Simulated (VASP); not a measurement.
Consider the following.

```
CELL_PARAMETERS angstrom
      1.80010    -3.11787     0.00000
      1.80010     3.11787     0.00000
      0.00000     0.00000     5.45061
ATOMIC_POSITIONS crystal
  Mn 0.00000 0.00000 0.50000
  Mn 0.00000 0.00000 0.00000
  As 0.33333 0.66667 0.25000
  As 0.66667 0.33333 0.75000
```
Starting moments (μB, in the order of the record's atoms Mn Mn As As): 2.9 2.9 -0.1 -0.1.

Method: revTPSS meta-GGA, VASP's PBE PAW potentials (set 64) (plane waves; VASP). Numerical set-up: 520 eV cut-off, 11×11×7 Γ-centred mesh, tetrahedra with Blöchl corrections, potentials Mn_pv As.

The cores are frozen, which limits the accuracy of field gradients.

Give the principal components of the electric field gradient (V/Å²) and the asymmetry η at each nucleus.

| atom | Vxx | Vyy | Vzz | η |
|---|---|---|---|---|
| Mn1 | 22.4 | 22.4 | -44.9 | 0.00 |
| Mn2 | 22.4 | 22.4 | -44.9 | 0.00 |
| As3 | -10.1 | -10.1 | 20.2 | 0.00 |
| As4 | -10.1 | -10.1 | 20.2 | 0.00 |

The compound is MnAs in the NiAs type structure. It was relaxed first, which changed the volume by -10 %.
